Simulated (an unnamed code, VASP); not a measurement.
**Cross-check of WS2 (2H-WS2 5 layers, 2H (AA')) between VASP and the unnamed code**

Aim: how closely do two programs agree when they are given the same cell, functional and k mesh? Of the first pair: The structure shown is the start of the unnamed-code relaxation below; VASP solves that cell, so the two are compared at the walk's first step.

Program: the unnamed code. Level of theory: plane waves, with VASP 6.6.1 beside it; PBE with D4. Results are calculated unless marked as measured.

## (1) Set-up

The cell holds 15 atoms: 10 S and 5 W. Its edges and angles: a = 3.180 Å, b = 3.180 Å, c = 82.556 Å, α = 90.0°, β = 90.0°, γ = 120.0°. Vacuum lies along c. The height across the vacuum is the one that the program set for its solve, not the one typed.

## (2) the unnamed code: relaxation, PBE with D4

The unnamed code runs on its default PAW (the set named soft_2) files.

The two programs are compared at the cell with which this relaxation starts, whose forces are those of its first step.

The input, input.yaml:

```yaml
crystal:
  lattice:
    - [3.18, 0.0, 0.0]
    - [-1.59, 2.753960784, 0.0]
    - [0.0, 0.0, 47.3781011621]
  atoms:
    - { symbol: S, position: [0.3333333333, 0.6666666667, 0.1899611799] }
    - { symbol: W, position: [0.0, 0.0, 0.2266407866] }
    - { symbol: S, position: [0.3333333333, 0.6666666667, 0.2633203933] }
    - { symbol: S, position: [0.0, 0.0, 0.3266407866] }
    - { symbol: W, position: [0.3333333333, 0.6666666667, 0.3633203933] }
    - { symbol: S, position: [0.0, 0.0, 0.4] }
    - { symbol: S, position: [0.3333333333, 0.6666666667, 0.4633203933] }
    - { symbol: W, position: [0.0, 0.0, 0.5] }
    - { symbol: S, position: [0.3333333333, 0.6666666667, 0.5366796067] }
    - { symbol: S, position: [0.0, 0.0, 0.6] }
    - { symbol: W, position: [0.3333333333, 0.6666666667, 0.6366796067] }
    - { symbol: S, position: [0.0, 0.0, 0.6733592134] }
    - { symbol: S, position: [0.3333333333, 0.6666666667, 0.7366796067] }
    - { symbol: W, position: [0.0, 0.0, 0.7733592134] }
    - { symbol: S, position: [0.3333333333, 0.6666666667, 0.8100388201] }
  periodic: [true, true, false]
kpoints:
  mp_grid: { grid: [12, 12, 1] }
hamiltonian:
  xc: pbe
  dispersion: d4
scf:
  occupations: { method: fermi_dirac, width: 0.05 }
  convergence: { dr2_threshold: 1.0e-09 }
relax:
  f_tol: 0.004
  max_steps: 90
  cell: {}
output:
  write_potential: true
  write_density: true
  volumetric_format: npy
```

On the command line:

```
$ dft run input.yaml --threads 8 --pin off --max-ram 12288MiB --backend cpu --events-out ev --progress --plain --runs-dir out
```

Numbers of over 12 decimals in the logs are rounded to 6 here.

Output:

```text
Warning: crystal.periodic: the lattice vector that does not repeat stood 0.000° off the slab's normal, 47.378 Å along it as the deck builds it. The run solves the slab on a vector along the normal, 82.556 Å long, with every atom where it was (on the deck's vector they left 18.00 Å outside them, and the widest stretch free of ions among them is 3.00 Å). A fractional position that the run reports is one of the run's ce [...]
Warning: relax.cell: scf.convergence.dr2_threshold = 1e-9 eV is looser than the 9.67345728514e-11 eV advised for a relaxation that steers and ends on the stress (1e-10 eV for each atom of the cell: 15, times the square of relax.cell.stress_2d_tol = 0.05 N/m over 39.4 Å (the atoms' height at the walk's start and 5 Å past either face), 1.270e-2 GPa, over a crystal's default 0.05). What an SCF threshold leaves in a stress goes as its square root, and in the free energy as the threshold itself, and one threshold admits the most on a small cell: [figures from the program's tests cut] Set scf.convergence.dr2_threshold to 9.67345728514e-11 eV or tighter. [rest of the remark cut]
[...]
SCF converged after 5 iterations
Free energy (F): -60963.287103 eV
Harris-Foulkes:  -60963.287103 eV  (|F-HF|=2.44e-9)
Internal energy: -60963.287101 eV  (E = F + TS)
E sigma→0 (E₀):  -60963.287102 eV
Entropy (-TS):   -0.000002 eV (-0.000 meV/atom)
Fermi energy:    -4.614661 eV
--- Per-component energies (eV) ---
  E_band       = -3113.504513
  E_kinetic    = 3335.093378
  E_local      = -1885349.422432  (includes V_loc(G=0)·N_el)
  E_nonlocal   = 286.900567
  E_hartree    = 940683.458350
  E_xc         = -2312.410121
  E_vxc        = -2077.401258  (∫ρ·V_xc dr)
  E_paw        = -48815.776811  (= ΣΔE_a)
  E_vpaw       = -675.600936  (= ΣTr[D̂ρ^β])
  E_aug_tail   = -0.000315  (compensation charges beyond the density's cutoff)
  E_ewald      = 931215.279388
  E_disp       = -6.409106  (pairwise vdW)
  E_smearing   = -0.000002  (= −TS)
  E_closure    = -0.000000  (closes the sum)
  Σ components = -60963.287103   (vs F -60963.287103, Δ=0.00e0)
--- Forces (eV/Å), atoms counted from 1 ---
  atom   1  S     -0.00000000     0.00000000     0.00003159
  atom   2  W      0.00000000    -0.00000000     0.00005076
  atom   3  S     -0.00000000     0.00000000     0.00001799
  atom   4  S     -0.00000000    -0.00000000     0.00001396
  atom   5  W      0.00000000     0.00000000     0.00000087
  atom   6  S      0.00000000    -0.00000000     0.00002326
  atom   7  S     -0.00000000     0.00000000    -0.00002158
  atom   8  W      0.00000000    -0.00000000     0.00000000
  atom   9  S     -0.00000000     0.00000000     0.00002158
  atom  10  S     -0.00000000    -0.00000000    -0.00002326
  atom  11  W      0.00000000     0.00000000    -0.00000087
  atom  12  S      0.00000000    -0.00000000    -0.00001396
  atom  13  S      0.00000000     0.00000000    -0.00001799
  atom  14  W      0.00000000    -0.00000000    -0.00005076
  atom  15  S      0.00000000     0.00000000    -0.00003159
  max |Σ_I F_I| component: 3.12e-17 eV/Å
--- 2D stress c σ (N/m, compression-positive) ---
        0.008966       0.000000      -0.000000
       -0.000000       0.008966      -0.000000
       -0.000000      -0.000000       0.000000
  P = ½ c Tr σ = 0.0090 N/m
--- Band table (eV; the first three rows and the last of 19) ---
  k-point 0: bands = ["-79.6112", "-79.6111", "-79.6111", "-79.6085", "-79.6085", "-43.9102", "-43.9101", "-43.9101", "-43.9069", "-43.9069", "-43.7300", "-43.7300", "-43.7299", "-43.7299", "-43.7299", "-43.7299", "-43.7261", "-43.7261", "-43.7261", "-43.7261", "-20.6894", "-20.6392", "-20.5700", "-20.5015", "-20.4551", "-19.1531", "-19.0473", "-18.9179", "-18.8009", "-18.7220", "-12.6810", "-12.4874", "-12.2109", "- [...]
  k-point 1: bands = ["-79.6099", "-79.6098", "-79.6098", "-79.6073", "-79.6073", "-43.9057", "-43.9055", "-43.9055", "-43.9024", "-43.9024", "-43.7550", "-43.7549", "-43.7549", "-43.7511", "-43.7511", "-43.7358", "-43.7357", "-43.7357", "-43.7319", "-43.7319", "-20.5715", "-20.5215", "-20.4524", "-20.3838", "-20.3372", "-19.1020", "-18.9986", "-18.8727", "-18.7597", "-18.6838", "-12.5401", "-12.3491", "-12.0747", "- [...]
  k-point 2: bands = ["-79.6065", "-79.6064", "-79.6064", "-79.6038", "-79.6038", "-43.8933", "-43.8932", "-43.8932", "-43.8901", "-43.8901", "-43.8228", "-43.8227", "-43.8227", "-43.8188", "-43.8188", "-43.7516", "-43.7515", "-43.7515", "-43.7476", "-43.7476", "-20.2345", "-20.1855", "-20.1172", "-20.0488", "-20.0021", "-18.9560", "-18.8597", "-18.7446", "-18.6430", "-18.5756", "-12.1557", "-11.9750", "-11.7107", "- [...]
  k-point 18: bands = ["-79.5899", "-79.5898", "-79.5898", "-79.5872", "-79.5872", "-44.0011", "-44.0010", "-44.0010", "-43.9970", "-43.9970", "-43.9657", "-43.9656", "-43.9656", "-43.9617", "-43.9617", "-43.8338", "-43.8337", "-43.8337", "-43.8307", "-43.8307", "-18.0376", "-18.0374", "-18.0374", "-18.0195", "-18.0195", "-17.9713", "-17.9711", "-17.9710", "-17.9442", "-17.9442", "-11.6401", "-11.6030", "-11.5530", " [...]
  the weakly bound empty levels are not read free of the cell's end (no_gap_told)
--- Relaxed structure (10 steps of the walk, 10 accepted, 1 SCFs on fresh bases) ---
  F+E_penalty+E_count = -60963.28710321 eV   max|allowed force component| = 5.076e-5 eV/Å   (the final SCF, on the basis selected at the relaxed cell)
  cell:  # Å, volume = 712.1534 Å³
    - [3.156070, -1.3283891329323154e-18, 0]
    - [-1.578035, 2.733237, 0]
    - [0, 0, 82.556202]
  atoms:
    - { symbol: S, position: [0.333333, 0.666667, 0.120076] }
    - { symbol: W, position: [-9.307235389672197e-18, -3.338892948309549e-17, 0.139170] }
    - { symbol: S, position: [0.333333, 0.666667, 0.158244] }
    - { symbol: S, position: [-8.076082808227064e-18, -3.338892948309548e-17, 0.193996] }
    - { symbol: W, position: [0.333333, 0.666667, 0.213071] }
    - { symbol: S, position: [-6.178590194711763e-18, -3.3388929483095466e-17, 0.232146] }
    - { symbol: S, position: [0.333333, 0.666667, 0.267869] }
    - { symbol: W, position: [-4.934324553817973e-18, -3.3388929483095484e-17, 0.286945] }
    - { symbol: S, position: [0.333333, 0.666667, 0.306020] }
    - { symbol: S, position: [-3.690058912924088e-18, -3.3388929483095466e-17, 0.341743] }
    - { symbol: W, position: [0.333333, 0.666667, 0.360818] }
    - { symbol: S, position: [-1.7925662994088613e-18, -3.338892948309547e-17, 0.379893] }
    - { symbol: S, position: [0.333333, 0.666667, 0.415645] }
    - { symbol: W, position: [-5.614137179629024e-19, -3.338892948309549e-17, 0.434719] }
    - { symbol: S, position: [0.333333, 0.666667, 0.453813] }
```

The job ended after 4.7 min (8 threads of Arm Neoverse V1, shared host).

(Part 1 of 2 ends here.)

[Lines on the potential files, build, host, timing and source positions are cut from VASP's logs without a mark.]

[Logs are printed without paths, hosts, clocks, repeated set-up lines and the standing remarks that a program may print on its own settings, such as how far it seeks lower states.]

[Hosts, paths, dates, database ids (printed as entryN), source tags and the programs' standing remarks are cut or masked in the printed files.]

[VASP runs that did not converge can be left out without a line of their own.]
